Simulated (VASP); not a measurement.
All values below come from r2SCAN meta-GGA, VASP's PBE PAW potentials (set 64) (plane waves; VASP).

VASP input:

**INCAR**
```
SYSTEM = SnS
PREC = Accurate
ENCUT = 400
EDIFF = 1E-7
NELM = 100
ALGO = Normal
LREAL = .FALSE.
LASPH = .TRUE.
ISMEAR = -5
METAGGA = R2SCAN
LMIXTAU = .TRUE.
LMAXMIX = 4
LWAVE = .FALSE.
LCHARG = .FALSE.
LORBIT = 11
NEDOS = 601
ISIF = 2
```

### KPOINTS_OPT
```
k-points along high-symmetry lines
10
Line-mode
Reciprocal
  0.000000   0.000000   0.000000 ! GAMMA
  0.500000   0.000000   0.500000 ! X

  0.500000   0.000000   0.500000 ! X
  0.625000   0.250000   0.625000 ! U

  0.375000   0.375000   0.750000 ! K
  0.000000   0.000000   0.000000 ! GAMMA

  0.000000   0.000000   0.000000 ! GAMMA
  0.500000   0.500000   0.500000 ! L

  0.500000   0.500000   0.500000 ! L
  0.500000   0.250000   0.750000 ! W

  0.500000   0.250000   0.750000 ! W
  0.500000   0.000000   0.500000 ! X
```

File KPOINTS:
```
K-points
0
G
9 9 9
0 0 0
```

### POSCAR
```
SnS
1.0
  0.0000000000   2.9036191256   2.9036191256
  2.9036191256   0.0000000000   2.9036191256
  2.9036191256   2.9036191256   0.0000000000
Sn S
1 1
Cartesian
  0.0000000000   0.0000000000   0.0000000000
  2.9036191256   2.9036191256   2.9036191256
```

POTCAR, in this order: Sn_d S (PBE.64 set). Program: vasp_std.

Unless said otherwise, spin-orbit coupling is left out, though it shifts the bands of the heavy elements here.

**Question.** Predict the energy per atom (σ→0), band gap (over mesh and band path).

**Answer.** 
```yaml
energy per atom (σ→0): -16.766 eV/atom
band gap (over mesh and band path): 0.02 eV
```

This gap is only the smallest one at the sampled k-points, found near L on the line L–W. Without spin-orbit coupling the bands can cross between these points, so 0.02 eV doesn't show that the crystal is an insulator: the gap may well be zero at this level.

File OSZICAR:
```
...
DAV:  19    -0.335317864500E+02    0.15546E-06   -0.25808E-07  1016   0.489E-03    0.811E-04
DAV:  20    -0.335317861464E+02    0.30363E-06   -0.22603E-08   544   0.156E-03    0.850E-04
DAV:  21    -0.335317863746E+02   -0.22824E-06   -0.61006E-09   556   0.891E-04    0.487E-04
DAV:  22    -0.335317860823E+02    0.29228E-06   -0.57394E-09   514   0.995E-04    0.101E-04
DAV:  23    -0.335317861096E+02   -0.27281E-07   -0.60033E-10   490   0.331E-04
   1 F= -.33531786E+02 E0= -.33531786E+02  d E =0.000000E+00
       N       E                     dE             ncg
       N       E                     dE             ncg
```

The structure was generated: SnS was put into the rock salt type (Fm-3m), which need not be its known phase. It was relaxed first, which changed the volume by +34 %.
